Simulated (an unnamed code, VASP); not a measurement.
# Cross-check of GaP (GaP (110), 5 units) between VASP and the unnamed code, part 2 of 2

One calculation is typed for both programs; each brings its own data sets. How far apart do they land? The cell is taken from a series of runs on this material, whose earlier steps may have relaxed, scaled, displaced or heated it; both programs get it as it stands.

VASP 6.6.1 and the unnamed code.

So far, gap on the k-mesh: step 4 (side by side) 0.972.

### Step 5. VASP: single point, PBE, pair 2

Level of this step: PBE; plane waves and PAW (Ga_d, P) (VASP).

With cell and atoms fixed, the geometry can't cause a difference; cores, projectors, grids and the points listed under the comparison can. This pair takes another cell of the material, with 12 atoms against 10 for the pair before.

INCAR reads:

```
SYSTEM = GaP
PREC = Accurate
ENCUT = 400
EDIFF = 1E-06
NELM = 120
ISMEAR = 0
SIGMA = 0.01
LREAL = .FALSE.
ALGO = Normal
GGA = PE
NBANDS = 66
LORBIT = 11
LWAVE = .FALSE.
LCHARG = .FALSE.
ISIF = 2
LDIPOL = .TRUE.
IDIPOL = 3
DIPOL = 0.5 0.5 0.5
LVHAR = .TRUE.
LASPH = .TRUE.
GGA_COMPAT = .FALSE.
EFERMI = MIDGAP
NELMDL = -8
KPAR = 4
```

POSCAR reads:

```
GaP
1.0
    3.8537319600      0.0000000000      0.0000000000
    0.0000000000      5.4500000000      0.0000000000
    0.0000000000      0.0000000000     27.6343298937
Ga P
6 6
Direct
    0.5000000000      0.5530686030      0.3380775940
    0.0000000000      0.9799866670      0.3902869778
    0.5000000000      0.4833110032      0.4661025402
    0.0000000000      0.9833110032      0.5338974512
    0.5000000000      0.4799866670      0.6097130136
    0.0000000000      0.0530686030      0.6619223974
    0.0000000000      0.7635175454      0.3147718158
    0.5000000000      0.2329834663      0.3946989708
    0.0000000000      0.7371327152      0.4631439286
    0.5000000000      0.2371327152      0.5368560628
    0.0000000000      0.7329834663      0.6053010206
    0.5000000000      0.2635175454      0.6852281756
```

KPOINTS reads:

```
Automatic mesh
0
Gamma
8 6 1
0 0 0
```

The projector-augmented-wave data sets are Ga_d and P (PBE family, release 64).

Run with:

```sh
mpirun -np 4 vasp_std
```

Numbers of over 12 decimals in the logs are rounded to 6 here.

What it wrote:

```text
[banner, memory and clock lines left out]
running    4 mpi-ranks, on    1 nodes
[...]
LDA part: xc-table for (Slater+PW92), standard interpolation
 POSCAR, INCAR and KPOINTS ok, starting setup
[...]
entering main loop
       N       E                     dE             d eps       ncg     rms          rms(c)
DAV:   1     0.837368806498E+03    0.83737E+03   -0.42402E+04  2824   0.149E+03
DAV:   2     0.670858807390E+02   -0.77028E+03   -0.74477E+03  3184   0.379E+02
DAV:   3    -0.457231597912E+02   -0.11281E+03   -0.10963E+03  3088   0.147E+02
DAV:   4    -0.545707373472E+02   -0.88476E+01   -0.87688E+01  3504   0.410E+01
[...]
DAV:  26    -0.527743548156E+02   -0.26890E-05   -0.65712E-08  1960   0.249E-03    0.225E-04
DAV:  27    -0.527743589255E+02   -0.41099E-05   -0.19110E-07  1940   0.266E-03    0.153E-04
DAV:  28    -0.527743594811E+02   -0.55564E-06   -0.23803E-08  1794   0.118E-03
   1 F= -.52774359E+02 E0= -.52774359E+02  d E =0.000000E+00
```

From OUTCAR (step 5):

```text
  Total        0.3078720      0.5934004     -0.3380554      0.0000000      0.0000000      0.0000000
  in kB        0.8498726      1.6380663     -0.9331930      0.0000000      0.0000000      0.0000000
  external PRESSURE =       0.5182487 kB  Pullay stress =       0.0000000 kB

 POSITION                                       TOTAL-FORCE (eV/Angst)
 -----------------------------------------------------------------------------------
      1.92687      3.01422      9.34255         0.000000      0.005463     -0.002070
      0.00000      5.34093     10.78532         0.000000     -0.002929     -0.004666
      1.92687      2.63404     12.88043         0.000000      0.001067      0.001565
      0.00000      5.35904     14.75390         0.000000      0.001067     -0.001565
      1.92687      2.61593     16.84901         0.000000     -0.002929      0.004666
      0.00000      0.28922     18.29178         0.000000      0.005463      0.002070
      0.00000      4.16117      8.69851         0.000000     -0.005454      0.004585
      1.92687      1.26976     10.90724         0.000000      0.001590      0.002034
      0.00000      4.01737     12.79867         0.000000      0.000263      0.001920
      1.92687      1.29237     14.83566         0.000000      0.000263     -0.001920
      0.00000      3.99476     16.72709         0.000000      0.001590     -0.002034
      1.92687      1.43617     18.93582         0.000000     -0.005454     -0.004585
 -----------------------------------------------------------------------------------
    total drift:                                0.000000     -0.002711      0.000828

  FREE ENERGIE OF THE ION-ELECTRON SYSTEM (eV)
  ---------------------------------------------------
  free  energy   TOTEN  =       -52.7743594811 eV

  energy  without entropy=      -52.7743594811  energy(sigma->0) =      -52.77435948

[... 3 further parts left out ...]
[key lines of the parts left out:]
E-fermi :  -0.5357
```

### Step 6. The unnamed code: single point, PBE, pair 2

The same cell, functional and mesh now go to the unnamed code, which takes its cutoff from its data sets.

The cell is taken from a series of runs on this material, whose earlier steps may have relaxed, scaled, displaced or heated it; both programs get it as it stands.

input.yaml reads:

```yaml
crystal:
  lattice:
    - [3.85373196, 0.0, 0.0]
    - [0.0, 5.45, 0.0]
    - [0.0, 0.0, 27.6343298937]
  atoms:
    - { symbol: Ga, position: [0.5, 0.5530685597, 0.338077594] }
    - { symbol: P, position: [0.0, 0.7635175171, 0.314771822] }
    - { symbol: Ga, position: [0.0, -0.0200133602, 0.390286992] }
    - { symbol: P, position: [0.5, 0.2329834529, 0.3946989672] }
    - { symbol: Ga, position: [0.5, 0.4833109949, 0.4661025493] }
    - { symbol: P, position: [0.0, 0.7371327048, 0.4631439285] }
    - { symbol: Ga, position: [0.0, -0.0166889884, 0.5338974603] }
    - { symbol: P, position: [0.5, 0.2371327255, 0.5368560628] }
    - { symbol: Ga, position: [0.5, 0.4799866941, 0.6097130278] }
    - { symbol: P, position: [0.0, 0.7329834797, 0.6053010169] }
    - { symbol: Ga, position: [0.0, 0.0530686463, 0.6619223974] }
    - { symbol: P, position: [0.5, 0.2635175736, 0.6852281818] }
kpoints:
  mp_grid: { grid: [8, 6, 1] }
hamiltonian:
  xc: pbe
scf:
  occupations: { method: fixed }
  convergence: { dr2_threshold: 1.0e-09 }
efield:
  axis: 3
  dipole_correction: true
  ramp_position: 0.97
  ramp_width: 0.06
output:
  eigenvalues: true
  write_potential: true
  write_density: true
  volumetric_format: npy
  elf: true
```

Run with:

```sh
dft run input.yaml --threads 16 --pin off --max-ram 32768MiB --backend cpu --events-out ev --progress --plain --runs-dir out
```

What it wrote:

```text
[...]
Crystal: 12 atoms, lattice volume = 580.399 Å³
Basis set: ecut = 420 eV, 11323 PW (Γ)
Bands: 66, of which v1, the nominal top of the filled ones, is band 54 counted from 1 (53 counted from 0)
Symmetry: 2 space group operations
k-points: 20 of 48 (time reversal used)
[...]
k-point 1: bands = [... 50 lower, -0.6864, -0.4807, -0.4746, -0.3511, 1.6469, 1.9801, 2.0848, 2.1369, ... 8 higher]
  k-point 2: bands = [... 50 lower, -0.9039, -0.8608, -0.7401, -0.7038, 1.5412, 1.8488, 2.1136, 2.1633, ... 8 higher]
  k-point 19: bands = [... 50 lower, -1.3683, -1.3683, -0.9255, -0.9255, 1.4732, 1.4732, 2.9080, 2.9080, ... 8 higher]
[key lines of the parts left out:]
SCF converged after 12 iterations
Free energy (F): -27235.353795 eV
Fermi energy:    -0.087003 eV
Dipole field:    D = -0.000000 V/Å  (p = -0.000001 e·Å, saw-weighted, corrected)
Work function:   Φ+ = 5.2522 eV   Φ− = 5.2522 eV
```

The job ended after 8.2 s (16 threads of Arm Neoverse V2, shared host; peak memory 3.1 GiB).

Between step 4 and this run (12 atoms) the value for the gap on the k-mesh moves from 0.972 to 1.13.

### Step 7. Side by side

The two programs side by side:

```
              quantity  unnamed  VASP  difference
gap on the k mesh (eV)   1.132  1.130      +0.001
```

A gap on the mesh is an upper bound, since the band edges may lie between its points. Where the cell holds vacuum, a pressure given here is an average over it and none of the material.

### Step 8. Outcome

| Quantity | Value |
| --- | --- |
| difference in gap on the k mesh (single point, PBE, pair 1) | 0.0013 eV |
| difference in gap on the k mesh (single point, PBE, pair 2) | 0.0013 eV |

In words: The difference in gap on the k mesh is 0.0013 eV (single point, PBE, pair 2), within the 0.08 eV picked in this series as the mark of a large difference. Such differences can come from data sets, numerical settings and the points named under the comparisons, not from the functional's error against experiment.

[Lines on the potential files, build, host, timing and source positions are cut from VASP's logs without a mark.]

[Logs are printed without paths, hosts, clocks, repeated set-up lines and the standing remarks that a program may print on its own settings, such as how far it seeks lower states.]

[Hosts, paths, dates, database ids (printed as entryN), source tags and the programs' standing remarks are cut or masked in the printed files.]

[VASP runs that did not converge can be left out without a line of their own.]
